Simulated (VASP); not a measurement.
Computed with PBEsol GGA with spin-orbit coupling, VASP's PBE PAW potentials (set 64) (plane waves; VASP 6.6.1).

VASP ran on this input.

### POSCAR
```
SrAg3Pd2
11.097160
  0.5000000000   0.0000000000   0.0000000000
 -0.2500000000   0.4330126807   0.0000000000
  0.0000000000   0.0000000000   0.4105699116
Sr Ag Pd
1 3 2
direct
  0.0000000000   0.0000000000   0.0000000000
  0.5000000000   0.0000000000   0.5000000000
  0.5000000000   0.5000000000   0.5000000000
  0.0000000000   0.5000000000   0.5000000000
  0.3333330000   0.6666670000   0.0000000000
  0.6666670000   0.3333330000   0.0000000000
```

### INCAR
```
SYSTEM = SrAg3Pd2
PREC = Accurate; ENCUT = 300; LREAL = .FALSE.
LASPH = .TRUE.
EDIFF = 1E-6; NELM = 100; ALGO = Normal
LMAXMIX = 4
ISMEAR = 0; SIGMA = 0.2
GGA = PS; GGA_COMPAT = .FALSE.
MAGMOM = 18*0.0; LSORBIT = .TRUE.; LNONCOLLINEAR = .TRUE.
ISIF = 2
LWAVE = .FALSE.; LCHARG = .FALSE.; LORBIT = 11
```

### KPOINTS
```
Automatic mesh
0
Gamma
6 6 6
0 0 0
```

POTCAR, in this order: Sr_sv Ag Pd (PBE.64 set). Program: vasp_ncl.

The resulting files:

OUTCAR:
```
 ion  position               nearest neighbor table
   1  0.000  0.000  0.000-   5 3.20   6 3.20   5 3.20   6 3.20   6 3.20   5 3.20   3 3.59   4 3.59
                             4 3.59   3 3.59   4 3.59   4 3.59   3 3.59   3 3.59   2 3.59   2 3.59
   2  0.500  0.000  0.500-   3 2.77   4 2.77   3 2.77   4 2.77   5 2.78   6 2.78   5 2.78   6 2.78
                             1 3.59   1 3.59   1 3.59   1 3.59
   3  0.500  0.500  0.500-   2 2.77   2 2.77   4 2.77   4 2.77   5 2.78   6 2.78   5 2.78   6 2.78
                             1 3.59   1 3.59   1 3.59   1 3.59
   4  0.000  0.500  0.500-   2 2.77   2 2.77   3 2.77   3 2.77   5 2.78   6 2.78   5 2.78   6 2.78
                             1 3.59   1 3.59   1 3.59   1 3.59
   5  0.333  0.667  0.000-   2 2.78   2 2.78   4 2.78   4 2.78   3 2.78   3 2.78   6 3.20   1 3.20
                             6 3.20   1 3.20   1 3.20   6 3.20
   6  0.667  0.333  0.000-   2 2.78   2 2.78   4 2.78   4 2.78   3 2.78   3 2.78   5 3.20   1 3.20
                             5 3.20   1 3.20   1 3.20   5 3.20
  LATTYP: Found a hexagonal cell.
 ALAT       =     5.5485800000
 C/A-ratio  =     0.8211398232
 Subroutine PRICEL returns:
 Original cell was already a primitive cell.
 Subroutine GETGRP returns: Found 24 space group operations
The static configuration has the point symmetry D_6h.
The dynamic configuration has the point symmetry D_6h.
The overall configuration has the point symmetry D_6h.
 Subroutine INISYM returns: Found 24 space group operations
 Subroutine IBZKPT returns following result:
 Found     28 irreducible k-points:

 Following reciprocal coordinates:
            Coordinates               Weight
  0.000000  0.000000  0.000000      1.000000
  0.166667  0.000000  0.000000      6.000000
  0.333333  0.000000  0.000000      6.000000
  0.500000  0.000000  0.000000      3.000000
  0.166667  0.166667  0.000000      6.000000
  0.333333  0.166667  0.000000     12.000000
  0.333333  0.333333  0.000000      2.000000
  0.000000  0.000000  0.166667      2.000000
  0.166667  0.000000  0.166667     12.000000
  0.333333  0.000000  0.166667     12.000000
  0.500000  0.000000  0.166667      6.000000
  0.166667  0.166667  0.166667     12.000000
  0.333333  0.166667  0.166667     24.000000
  0.333333  0.333333  0.166667      4.000000
  0.000000  0.000000  0.333333      2.000000
  0.166667  0.000000  0.333333     12.000000
  0.333333  0.000000  0.333333     12.000000
  0.500000  0.000000  0.333333      6.000000
  0.166667  0.166667  0.333333     12.000000
  0.333333  0.166667  0.333333     24.000000
  0.333333  0.333333  0.333333      4.000000
  0.000000  0.000000  0.500000      1.000000
  0.166667  0.000000  0.500000      6.000000
  0.333333  0.000000  0.500000      6.000000
  0.500000  0.000000  0.500000      3.000000
  0.166667  0.166667  0.500000      6.000000
  0.333333  0.166667  0.500000     12.000000
  0.333333  0.333333  0.500000      2.000000
   k-points           NKPTS =     28   k-points in BZ     NKDIM =     28   number of bands    NBANDS=     74
   number of dos      NEDOS =    301   number of ions     NIONS =      6
   total plane-waves  NPLWV =  28672
   dimension x,y,z NGX =    32 NGY =   32 NGZ =   28
   dimension x,y,z NGXF=    64 NGYF=   64 NGZF=   56
   ions per type =               1   3   2
   PREC   = accura    normal or accurate (medium, high low for compatibility)
   ISTART =      0    job   : 0-new  1-cont  2-samecut
   ICHARG =      2    charge: 1-file 2-atom 10-const
   ISPIN  =      1    spin polarized calculation?
   LNONCOLLINEAR =      T non collinear calculations
   LSORBIT =      T    spin-orbit coupling
   INIWAV =      1    electr: 0-lowe 1-rand  2-diag
   ENCUT  =  300.0 eV  22.05 Ry    4.70 a.u.   7.84  7.84  6.43*2*pi/ulx,y,z
   NELM   =    100;   NELMIN=  2; NELMDL= -5     # of ELM steps
   EDIFF  = 0.1E-05   stopping-criterion for ELM
   LREAL  =      F    real-space projection
   NLSPLINE    = F    spline interpolate recip. space projectors
   LMAXMIX     =    4 max onsite mixed and CHGCAR
...
```

**OSZICAR**
```
       N       E                     dE             d eps       ncg     rms          rms(c)
DAV:   1     0.313102941698E+03    0.31310E+03   -0.23025E+04  4144   0.107E+03
DAV:   2    -0.124186508318E+02   -0.32552E+03   -0.30917E+03  4450   0.292E+02
DAV:   3    -0.275090234205E+02   -0.15090E+02   -0.14739E+02  5116   0.567E+01
DAV:   4    -0.280706232058E+02   -0.56160E+00   -0.55915E+00  5770   0.882E+00
DAV:   5    -0.280829850741E+02   -0.12362E-01   -0.12359E-01  5210   0.113E+00    0.311E+01
DAV:   6    -0.259501756075E+02    0.21328E+01   -0.12610E+01  4502   0.387E+01    0.179E+01
DAV:   7    -0.258333399092E+02    0.11684E+00   -0.21532E+00  4580   0.141E+01    0.722E+00
DAV:   8    -0.257571092921E+02    0.76231E-01   -0.31821E-01  4496   0.538E+00    0.358E+00
DAV:   9    -0.257457950048E+02    0.11314E-01   -0.44701E-02  4838   0.170E+00    0.736E-01
DAV:  10    -0.257451332592E+02    0.66175E-03   -0.37795E-03  4828   0.525E-01    0.278E-01
DAV:  11    -0.257451208493E+02    0.12410E-04   -0.53122E-04  5150   0.146E-01    0.107E-01
DAV:  12    -0.257451140960E+02    0.67533E-05   -0.11919E-04  4582   0.685E-02    0.323E-02
DAV:  13    -0.257451171828E+02   -0.30868E-05   -0.11559E-05  5670   0.161E-02    0.108E-02
DAV:  14    -0.257451178459E+02   -0.66314E-06   -0.31490E-06  3886   0.133E-02
   1 F= -.25745118E+02 E0= -.25722850E+02  d E =-.445362E-01  mag=    -0.0000    -0.0000     0.0000
```

### OUTCAR
```
------------------------ aborting loop because EDIFF is reached ----------------------------------------
  FORCE on cell =-STRESS in cart. coord.  units (eV):
  Direction    XX          YY          ZZ          XY          YZ          ZX
  --------------------------------------------------------------------------------------
  Total       -2.1757115     -2.1757113     -3.0564978      0.0000000     -0.0000000      0.0000000
  in kB      -28.6958178    -28.6958150    -40.3126534      0.0000000     -0.0000000      0.0000000
  external PRESSURE =     -32.5680954 kB  Pullay stress =       0.0000000 kB
  volume of cell :      121.48
      direct lattice vectors                 reciprocal lattice vectors
     5.548580000  0.000000000  0.000000000     0.180226292  0.104053703  0.000000000
    -2.774290000  4.805211000  0.000000000     0.000000000  0.208107407  0.000000000
     0.000000000  0.000000000  4.556160000     0.000000000  0.000000000  0.219483073
 POSITION                                       TOTAL-FORCE (eV/Angst)
 -----------------------------------------------------------------------------------
      0.00000      0.00000      0.00000         0.000000      0.000000      0.000000
      2.77429      0.00000      2.27808         0.000000      0.000000      0.000000
      1.38715      2.40261      2.27808         0.000000      0.000000      0.000000
     -1.38715      2.40261      2.27808        -0.000000      0.000000      0.000000
     -0.00000      3.20348      0.00000        -0.000000      0.000000      0.000000
      2.77429      1.60174      0.00000         0.000000      0.000000      0.000000
 -----------------------------------------------------------------------------------
    total drift:                                0.000000     -0.000000     -0.000000
  FREE ENERGIE OF THE ION-ELECTRON SYSTEM (eV)
  ---------------------------------------------------
  free  energy   TOTEN  =       -25.7451178459 eV

  energy  without entropy=      -25.7005816465  energy(sigma->0) =      -25.72284975

 total charge

# of ion       s       p       d       tot
------------------------------------------
    1        2.027   5.736   0.189   7.952
    2        0.475   0.316   9.106   9.897
    3        0.475   0.316   9.106   9.897
    4        0.475   0.316   9.106   9.897
    5        0.454   0.304   8.589   9.347
    6        0.454   0.304   8.589   9.347
--------------------------------------------------
tot          4.360   7.294  44.685  56.338

 magnetization (x)

# of ion       s       p       d       tot
------------------------------------------
    1       -0.000  -0.000   0.000  -0.000
    2        0.000   0.000   0.000   0.000
    3        0.000   0.000  -0.000  -0.000
    4        0.000   0.000   0.000   0.000
    5        0.000  -0.000   0.000  -0.000
    6        0.000   0.000   0.000   0.000
--------------------------------------------------
tot         -0.000  -0.000   0.000  -0.000

 magnetization (y)

# of ion       s       p       d       tot
------------------------------------------
    1        0.000   0.000   0.000   0.000
    2        0.000   0.000   0.000   0.000
    3        0.000   0.000   0.000   0.000
    4       -0.000   0.000  -0.000  -0.000
    5        0.000   0.000  -0.000  -0.000
    6       -0.000   0.000   0.000  -0.000
--------------------------------------------------
tot          0.000   0.000  -0.000  -0.000

 magnetization (z)

# of ion       s       p       d       tot
------------------------------------------
    1        0.000  -0.000   0.000   0.000
    2        0.000  -0.000   0.000   0.000
    3       -0.000   0.000   0.000   0.000
    4       -0.000   0.000   0.000   0.000
    5        0.000   0.000   0.000   0.000
    6        0.000   0.000   0.000   0.000
--------------------------------------------------
tot          0.000   0.000   0.000   0.000

 Ion:    1  E_soc:     -0.1781241

 Ion:    2  E_soc:     -0.0575995

 Ion:    3  E_soc:     -0.0575995

 Ion:    4  E_soc:     -0.0575995

 Ion:    5  E_soc:     -0.0661579

 Ion:    6  E_soc:     -0.0661579
```
(Selected blocks of OUTCAR.)

At this cut-off the stress carries a Pulay error, which pulls relaxed volumes low.

The structure comes from a computed database's SrAg3Pd2 entry (P6/mmm); how it stands against other phases isn't given here. The cell was not relaxed at this level. The run is one of a series of settings (GGA_COMPAT = .FALSE., LNONCOLLINEAR = .TRUE., LSORBIT = .TRUE., MAGMOM = 0.0 0.0 0.0 0.0 0.0 0.0 0.0 0.0 0.0 0.0 0.0 0.0 0.0 0.0 0.0 0.0 0.0 0.0, program vasp_ncl against the base run), some of them coarse on purpose.
